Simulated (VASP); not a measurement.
# NaTeO3 (Pm-3m) in VASP: notebook, part 2 of 2

VASP 6.6.1.

## Step 5: Relaxation of cell and atoms, PBEsol

This run uses another cell than the first one, of 13.48 Å³/atom.

Input file INCAR:

```
SYSTEM = NaTeO3
ALGO     = Normal         ! electronic algorithm
EDIFF    = 1E-7           ! SCF threshold, eV
EDIFFG   = -0.03          ! ionic threshold
ENCUT    = 600            ! plane-wave cutoff, eV
GGA      = PS             ! functional
IBRION   = 2              ! ionic algorithm
ISIF     = 3              ! what is computed and relaxed
ISMEAR   = -1             ! smearing method
LASPH    = .True.         ! aspherical terms in the spheres
LCHARG   = .False.        ! write CHGCAR
LREAL    = .False.        ! projectors in reciprocal space
LWAVE    = .False.        ! write WAVECAR
NELM     = 80             ! most SCF steps
NSW      = 80             ! ionic steps
PREC     = Accurate       ! precision mode
SIGMA    = 0.05           ! smearing width, eV
```

Input file KPOINTS:

```
k-points
0
Gamma
  6 6 6
  0 0 0
```

Input file POSCAR:

```
NaTeO3
1.0
    4.0700000000      0.0000000000      0.0000000000
    0.0000000000      4.0700000000      0.0000000000
    0.0000000000      0.0000000000      4.0700000000
Na Te O
1 1 3
Direct
    0.0000000000      0.0000000000      0.0000000000
    0.5000000000      0.5000000000      0.5000000000
    0.5000000000      0.5000000000      0.0000000000
    0.0000000000      0.5000000000      0.5000000000
    0.5000000000      0.0000000000      0.5000000000
```

Potentials or basis: VASP PAW PBE potentials, release 64 (Na_pv, Te, O).

Command:

```
cat potpaw_PBE.64/Na_pv/POTCAR potpaw_PBE.64/Te/POTCAR potpaw_PBE.64/O/POTCAR > POTCAR
mpirun -np 1 vasp_std > vasp.out
```

OUTCAR:

```text
SYSTEM = NaTeO3
   EDIFF = 1E-7
   EDIFFG = -0.03
   ENCUT = 600
   GGA = PS
   IBRION = 2
   ISIF = 3
   ISMEAR = -1
   LASPH = .True.
   LREAL = .False.
   NELM = 80
   NSW = 80
   PREC = Accurate

 ion  position               nearest neighbor table
   1  0.000  0.000  0.000-
   2  0.500  0.500  0.500-   3 2.04   4 2.04   5 2.04   3 2.04   5 2.04   4 2.04
   3  0.500  0.500  0.000-   2 2.04   2 2.04
   4  0.000  0.500  0.500-   2 2.04   2 2.04
   5  0.500  0.000  0.500-   2 2.04   2 2.04

  LATTYP: Found a simple cubic cell.
 ALAT       =     4.0700000000

  Lattice vectors:

 A1 = (   4.0700000000,   0.0000000000,   0.0000000000)
 A2 = (   0.0000000000,   4.0700000000,   0.0000000000)
 A3 = (   0.0000000000,   0.0000000000,   4.0700000000)

Analysis of symmetry for initial positions (statically):
=====================================================================
 Subroutine PRICEL returns:
 Original cell was already a primitive cell.

 Routine SETGRP: Setting up the symmetry group for a
 simple cubic supercell.

 Subroutine GETGRP returns: Found 48 space group operations
 (whereof 48 operations were pure point group operations)
 out of a pool of 48 trial point group operations.

The static configuration has the point symmetry O_h .

Analysis of symmetry for dynamics (positions and initial velocities):
=====================================================================
 Subroutine PRICEL returns:
 Original cell was already a primitive cell.

 Routine SETGRP: Setting up the symmetry group for a
 simple cubic supercell.

 Subroutine GETGRP returns: Found 48 space group operations
 (whereof 48 operations were pure point group operations)
 out of a pool of 48 trial point group operations.

The dynamic configuration has the point symmetry O_h .

 Subroutine INISYM returns: Found 48 space group operations
 (whereof 48 operations are pure point group operations),
[... 103 lines left out ...]
   ISIF   =      3    stress and relaxation
   ISYM   =      2    0-nonsym 1-usesym 2-fastsym
   POTIM  = 0.5000    time-step for ionic-motion
   TEBEG  =    0.0;   TEEND  =   0.0 temperature during run
   PSTRESS=    0.0 pullay stress
   NELECT =      31.0000    total number of electrons
   NUPDOWN=      -1.0000    fix difference up-down
   EMIN   =  10.00;   EMAX   =-10.00  energy-range for DOS
   EFERMI =   0.00;   METHOD = LEGACY
   ISMEAR =    -1;   SIGMA  =   0.05  broadening in eV -4-tet -1-fermi 0-gaus
   EFERMI_NEDOS =   21; number of points for ismear=-14 and -15
   IALGO  =     38    algorithm
   IMIX   =      4    mixing-type and parameters
     AMIX     =   0.40;   BMIX     =  1.00
     AMIX_MAG =   1.60;   BMIX_MAG =  1.00
  volume/ion in A,a.u.               =      13.48        90.99
  Fermi-wavevector in a.u.,A,eV,Ry     =   1.263575  2.387810 21.723354  1.596621
  Thomas-Fermi vector in A             =   2.396925
   LORBIT       =      0    0 simple, 1 ext, 2 COOP (PROOUT), +10 PAW based schemes
   GGA     = PS    functional components
   LHFCALC =     F    Hartree Fock is set to
   AEXX    =    0.0000 exact exchange contribution
   IVDW    =     0    specifies the selected vdW correction
   LEPSILON=     F    determine dielectric tensor
   LRPA    =     F    only Hartree local field effects (RPA)
 conjugate gradient relaxation of ions
 non-spin polarized calculation
  energy-cutoff  :      600.00
  volume of cell :       67.42
 maximum number of plane-waves:      2301
 NGX is ok and might be reduce to    36
   NGX = 17   NGY = 17   NGZ = 17

--------------------------------------- Ionic step        1  -------------------------------------------

 number of electron      31.0000000 magnetization

 Free energy of the ion-electron system (eV)
  ---------------------------------------------------
  ext. energy  EPLUGINS =         0.00000000
  ---------------------------------------------------
  free energy    TOTEN  =       -26.71289665 eV

  energy without entropy =      -26.70117812  energy(sigma->0) =      -26.70703738

------------------------ aborting loop because EDIFF is reached ----------------------------------------

  FORCE on cell =-STRESS in cart. coord.  units (eV):
  Direction    XX          YY          ZZ          XY          YZ          ZX
  --------------------------------------------------------------------------------------
  -------------------------------------------------------------------------------------
  Total       -1.6296572     -1.6296572     -1.6296572      0.0000000     -0.0000000      0.0000000
  in kB      -38.7278697    -38.7278697    -38.7278697      0.0000000     -0.0000000      0.0000000
  external PRESSURE =     -38.7278697 kB  Pullay stress =       0.0000000 kB
[... 65 lines left out ...]
--------------------------------------- Ionic step        3  -------------------------------------------

 number of electron      30.9999995 magnetization

 Free energy of the ion-electron system (eV)
  ---------------------------------------------------
  ext. energy  EPLUGINS =         0.00000000
  ---------------------------------------------------
  free energy    TOTEN  =       -26.73618109 eV

  energy without entropy =      -26.72452889  energy(sigma->0) =      -26.73035499

 E-fermi :   5.1321     XC(G=0): -10.2191

 val. band max:        5.1023150634   @ k =   0.3333   0.3333   0.1667
 cond. band min:       5.3314626663   @ k =   0.5000   0.1667   0.0000
 fundamental gap:      0.2291476029
 Fermi energy:         5.1320506488

 k-point     1 :       0.0000    0.0000    0.0000
  band No.  band energies     occupation
      1     -18.0699      2.00000
      2     -18.0699      2.00000
      3     -18.0699      2.00000
      4     -15.9227      2.00000
      5     -12.6169      2.00000
      6     -12.6169      2.00000
[... 461 lines left out ...]
  FREE ENERGIE OF THE ION-ELECTRON SYSTEM (eV)
  ---------------------------------------------------
  free  energy   TOTEN  =       -26.7361810854 eV

  energy  without entropy=      -26.7245288895  energy(sigma->0) =      -26.73035499

 reached required accuracy - stopping structural energy minimisation
```

OSZICAR:

```text
N       E                     dE             d eps       ncg     rms          rms(c)
DAV:   1     0.318377804402E+03    0.31838E+03   -0.16663E+04   776   0.186E+03
DAV:   2    -0.211040911113E+01   -0.32049E+03   -0.30645E+03   997   0.452E+02
DAV:   3    -0.304670860378E+02   -0.28357E+02   -0.27811E+02   913   0.136E+02
[... 37 lines left out ...]
DAV:   6    -0.267361879355E+02    0.16398E-04   -0.15145E-05   845   0.387E-02    0.142E-01
DAV:   7    -0.267361815802E+02    0.63553E-05   -0.13444E-05   851   0.409E-02    0.187E-02
DAV:   8    -0.267361813198E+02    0.26043E-06   -0.51500E-07   885   0.576E-03    0.225E-02
DAV:   9    -0.267361810777E+02    0.24205E-06   -0.16616E-07   660   0.514E-03    0.127E-03
DAV:  10    -0.267361810854E+02   -0.77393E-08   -0.19738E-08   470   0.117E-03
   3 F= -.26736181E+02 E0= -.26730355E+02  d E =-.232844E-01
```

Wall time 3.2 min (1 thread of AMD EPYC 7R13, shared host); peak memory 0.2 GiB.

What came out:

```
Free energy                           : -26.7362 eV
Relaxed volume                        : 13.11 Å³/atom
Relaxed cell                          : a = 4.032 Å, b = 4.032 Å, c = 4.032 Å, α = 90.00°, β = 90.00°, γ = 90.00°
Space group after relaxing (to 0.1 Å) : Pm-3m (No. 221)
Energy gained by relaxing             : 4.7 meV/atom
Ionic steps                           : 3
Pressure after relaxing               : 0.0 GPa
Band gap on the k mesh                : zero (an odd number of electrons rules out a gap without spin polarisation)
```

The path:
| step | energy change (eV) | largest force (eV/Å) | pressure (GPa) | volume (Å³) |
| --- | --- | --- | --- | --- |
| 1 | 0.0000 | 0.0000 | -3.87 | 67.42 |
| 2 | -0.0116 | 0.0000 | 3.02 | 64.29 |
| 3 | -0.0233 | 0.0000 | 0.00 | 65.55 |

Final structure:
```
Na Te O
1.0
     4.03206    0.00000    0.00000
     0.00000    4.03206    0.00000
     0.00000    0.00000    4.03206
Na Te O
1 1 3
Direct
  0.00000 0.00000 0.00000
  0.50000 0.50000 0.50000
  0.50000 0.50000 0.00000
  0.00000 0.50000 0.50000
  0.50000 0.00000 0.50000
```

Levels at points of the mesh, in eV from the Fermi level:
| k point | band 11 | band 12 | band 13 | band 14 | band 15 | band 16 | band 17 | band 18 | band 19 |
| --- | --- | --- | --- | --- | --- | --- | --- | --- | --- |
| (0.00, 0.00, 0.00) | -2.84 | -2.84 | -2.84 | -2.64 | -2.64 | -2.64 | 3.34 | 9.05 | 9.05 |
| (0.50, 0.00, 0.00) | -3.20 | -3.20 | -2.96 | -2.74 | -2.74 | -0.05 | 4.91 | 6.26 | 6.72 |
| (0.50, 0.50, 0.00) | -3.82 | -3.82 | -3.17 | -3.17 | -1.59 | 2.31 | 3.64 | 3.64 | 6.96 |
| (0.50, 0.50, 0.50) | -4.04 | -4.04 | -1.57 | -1.57 | -1.57 | 2.22 | 2.22 | 2.22 | 4.45 |

Caveat: the PAW data sets were made with another functional, which shifts forces and pressure a little; spin-orbit coupling is left out, which moves the levels of the heavy elements; an odd number of electrons without spin polarisation forces a metal; a magnetic or distorted state may lie lower.

## Step 6: Summary

| task | cell | cutoff (eV) | gap on the mesh (eV) | pressure (GPa) |
| --- | --- | --- | --- | --- |
| single point | a = 4.035 Å, 5 atoms | 520 | none | -0.2 |
| single point | a = 4.049 Å, 5 atoms | 520 | none | -1.6 |
| relaxation of cell and atoms | relaxed from a = 4.035 Å, 5 atoms | 600 | none | -0.3 |
| relaxation of cell and atoms | relaxed from a = 4.070 Å, 5 atoms | 600 | none | 0.0 |

Alike in all rows: level PBEsol; potentials or basis VASP PAW PBE potentials, release 64 (Na_pv, Te, O); no spin polarisation; k mesh 6 × 6 × 6; smearing fermi-dirac 0.05 eV.

Caveats: the PAW data sets were made with another functional, which shifts forces and pressure a little; spin-orbit coupling is left out, which moves the levels of the heavy elements; an odd number of electrons without spin polarisation forces a metal; a magnetic or distorted state may lie lower; the relaxation stopped at its first step, so nothing moved (at least some runs).

Absolute energies hang on the potentials; compare differences alone.
